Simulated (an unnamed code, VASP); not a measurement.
# Cross-check of Ba7Al24Si25O93 (glassy 57SiO2-27Al2O3-16BaO (mol %)) between VASP and the unnamed code, part 2 of 2

Wanted: the spread between two codes on one cell, functional and k mesh. Of the first pair: The structure shown is the start of the unnamed-code relaxation below; VASP solves that cell, so the two are compared at the walk's first step.

VASP 6.6.1 and the unnamed code.

So far. Step 5 (unnamed code: relaxation, PBE): This is the run of step 2 again, met here at its other cell.

## Step 6: VASP: single point, PBE, relaxed atoms in a fixed cell, pair 2

Level of this step: PBE, zero-moment start; plane waves and PAW (Si, Al, Ba_sv, O) (VASP).

The same cell, functional, mesh and smearing now go to VASP, with its own data sets.

INCAR reads:

```
SYSTEM = Ba7Al24Si25O93
PREC = Accurate
ENCUT = 520
EDIFF = 1E-06
NELM = 200
ISMEAR = -1
SIGMA = 0.01
LREAL = Auto
ALGO = Normal
GGA = PE
NELECT = 801
NBANDS = 504
ISPIN = 2
MAGMOM = 0 0 0 0 0 0 0 0 0 0 0 0 0 0 0 0 0 0 0 0 0 0 0 0 0 0 0 0 0 0 0 0 0 0 0 0 0 0 0 0 0 0 0 0 0 0 0 0 0 0 0 0 0 0 0 0 0 0 0 0 0 0 0 0 0 0 0 0 0 0 0 0 0 0 0 0 0 0 0 0 0 0 0 0 0 0 0 0 0 0 0 0 0 0 0 0 0 0 0 0 0 0 0 0 0 0 0 0 0 0 0 0 0 0 0 0 0 0 0 0 0 0 0 0 0 0 0 0 0 0 0 0 0 0 0 0 0 0 0 0 0 0 0 0 0 0 0 0 0
LORBIT = 11
LWAVE = .FALSE.
LCHARG = .FALSE.
ISIF = 2
LASPH = .TRUE.
GGA_COMPAT = .FALSE.
```

POSCAR reads:

```
Ba7Al24Si25O93
1.0
   12.5140000000      0.0000000000      0.0000000000
    0.0000000000     12.5140000000      0.0000000000
    0.0000000000      0.0000000000     12.5140000000
Si Al Ba O
25 24 7 93
Direct
    0.6359500000      0.2429200000      0.0114400000
    0.4854200000      0.4951700000      0.3893000000
    0.5563400000      0.7290800000      0.6690700000
    0.1925700000      0.2503800000      0.4261400000
    0.6051000000      0.3919300000      0.8135500000
    0.8814000000      0.7194700000      0.8926900000
    0.6259600000      0.3697200000      0.5533400000
    0.8474800000      0.1205700000      0.9925700000
    0.2563400000      0.7746700000      0.8531700000
    0.6528600000      0.8323800000      0.8643400000
    0.7688500000      0.5163700000      0.9607700000
    0.4027300000      0.8945100000      0.5641100000
    0.1465400000      0.5572500000      0.9238500000
    0.2385700000      0.7105800000      0.2032200000
    0.4568200000      0.0660000000      0.7365700000
    0.2670700000      0.6044700000      0.4172100000
    0.2919000000      0.2259400000      0.6459500000
    0.1139100000      0.9602500000      0.9094900000
    0.1098000000      0.1483900000      0.7694200000
    0.4795000000      0.3558400000      0.1716800000
    0.8301800000      0.1351100000      0.3143200000
    0.2424700000      0.7330300000      0.6205800000
    0.3505200000      0.5414500000      0.0445300000
    0.9896700000      0.9541800000      0.2808400000
    0.9938000000      0.7581300000      0.6709600000
    0.8333900000      0.3835800000      0.3935000000
    0.8756000000      0.2191100000      0.7378500000
    0.2852400000      0.1726000000      0.2003900000
    0.2113600000      0.9483500000      0.1499500000
    0.7839900000      0.5430800000      0.1746600000
[... 113 atom lines left out ...]
    0.4804000000      0.9249300000      0.0464400000
    0.9054000000      0.6969200000      0.5972700000
    0.2915200000      0.2484500000      0.5169100000
    0.6297600000      0.8269800000      0.3656000000
    0.1584700000      0.3665300000      0.3856800000
    0.7607800000      0.0327500000      0.3518100000
```

KPOINTS reads:

```
Automatic mesh
0
Gamma
1 1 1
0 0 0
```

PAW data sets: Si, Al, Ba_sv and O (PBE family, release 64).

Run with:

```console
export OMP_NUM_THREADS=3
mpirun -np 1 vasp_gam
```

The log of the run:

```text
[... set-up lines as in an earlier step ...]
 entering main loop
       N       E                     dE             d eps       ncg     rms          rms(c)
DAV:   1     0.737424746986E+04    0.73742E+04   -0.46987E+05  2048   0.156E+03
DAV:   2    -0.598947541341E+03   -0.79732E+04   -0.77069E+04  2496   0.373E+02
DAV:   3    -0.125977118453E+04   -0.66082E+03   -0.65614E+03  2384   0.114E+02
DAV:   4    -0.127774502737E+04   -0.17974E+02   -0.17895E+02  2424   0.186E+01
DAV:   5    -0.127856073898E+04   -0.81571E+00   -0.81523E+00  3032   0.330E+00BRMIX: very serious problems
 the old and the new charge density differ
 old charge density:   800.00000 new  801.00000
    0.889E+01
DAV:   6    -0.111443296345E+04    0.16413E+03   -0.73157E+02  2296   0.375E+01    0.382E+01
DAV:   7    -0.111510913327E+04   -0.67617E+00   -0.31302E+01  2496   0.839E+00    0.174E+01
DAV:   8    -0.111439865157E+04    0.71048E+00   -0.43231E+00  2368   0.377E+00    0.703E+00
DAV:   9    -0.111430632191E+04    0.92330E-01   -0.77170E-01  2400   0.232E+00    0.188E+00
[...]
DAV:  17    -0.111438143947E+04    0.39581E-05   -0.78039E-05  2424   0.198E-02    0.135E-02
DAV:  18    -0.111438144000E+04   -0.52631E-06   -0.34061E-05  2368   0.100E-02    0.897E-03
DAV:  19    -0.111438144016E+04   -0.16542E-06   -0.44761E-06  2064   0.350E-03
   1 F= -.11143814E+04 E0= -.11143745E+04  d E =-.138235E-01  mag=     0.0608
```

OUTCAR, selected parts (step 6):

```text
 magnetization (x)
# of ion       s       p       d       tot
------------------------------------------
    1        0.000   0.000   0.000   0.000
    2        0.000   0.000   0.000   0.000
    3        0.000   0.000   0.000   0.000
    4        0.000   0.000   0.000   0.000
    5        0.000   0.000   0.000   0.000
    6        0.000   0.000   0.000   0.000
    7        0.000   0.000   0.000   0.000
    8        0.000   0.000   0.000   0.000
    9        0.000   0.000   0.000   0.000
   10        0.000   0.000   0.000   0.000
   11        0.000   0.000   0.000   0.000
   12        0.000   0.000   0.000   0.000
   13        0.000   0.000   0.000   0.000
[...]
--------------------------------------------------
tot          0.019  -0.002   0.001   0.018

[... 1 part as in an earlier step ...]

[... 1 further part left out ...]
[key lines of the parts left out:]
E-fermi :   6.3588
```

The run ends at a pressure of 2.84 GPa, with forces up to 0.22 eV/Å.

## Step 7: Side by side

Compared:

```tsv
quantity	unnamed code	VASP	difference
total moment (μB)	0.01	0.06	-0.05
```

Forces on 7 of the 149 atoms, those with the largest forces and the largest differences (eV/Å; atoms numbered as in POSCAR):

```tsv
atom	unnamed code x, y, z	VASP x, y, z
Ba50	0.001, 0.004, -0.005	-0.046, 0.217, 0.029
Ba52	-0.009, -0.003, -0.001	-0.049, 0.045, -0.136
Ba53	0.000, -0.005, 0.003	0.128, 0.057, 0.059
Ba55	-0.005, 0.005, -0.007	-0.043, 0.107, 0.160
Ba56	-0.001, -0.004, 0.001	0.109, 0.092, 0.109
O67	-0.002, -0.001, -0.003	-0.154, -0.024, 0.036
O122	0.001, -0.003, 0.000	0.043, -0.142, -0.032
```

The forces differ by 36 meV/Å r.m.s., where the r.m.s. force is 0.004 eV/Å in the unnamed code and 0.036 eV/Å in VASP: the atoms lie near their places of rest in the unnamed code, so a percentage would say little (all taken over all components). The cell carries a charge of -1 e against a uniform background, so its pressure also hangs on how the neutralising background is counted, and in a defect's cell a gap may be the spacing between its levels.

## Step 8: What came out

```json
{
 "r.m.s. force difference (single point, PBE, start cell, pair 1)": "36 meV/Å",
 "r.m.s. force difference (single point, PBE, relaxed atoms in a fixed cell, pair 2)": "36 meV/Å"
}
```

The r.m.s. force difference is 36 meV/Å (single point, PBE, start cell, pair 1), beyond the 12 meV/Å picked in this series as the mark of a large difference. The single point, PBE, start cell, pair 1 pair compares unlike magnetic states, so its differences don't measure the programs. What causes the difference of the single point, PBE, start cell, pair 1 pair stays open here. The single point, PBE, relaxed atoms in a fixed cell, pair 2 pair compares unlike magnetic states, so its differences don't measure the programs. What causes the difference of the single point, PBE, relaxed atoms in a fixed cell, pair 2 pair stays open here. How closely two codes agree says nothing of how well the functional describes the real material.

[Lines on the potential files, build, host, timing and source positions are cut from VASP's logs without a mark.]

[Logs are printed without paths, hosts, clocks, repeated set-up lines and the standing remarks that a program may print on its own settings, such as how far it seeks lower states.]

[Hosts, paths, dates, database ids (printed as entryN), source tags and the programs' standing remarks are cut or masked in the printed files.]

[VASP runs that did not converge can be left out without a line of their own.]
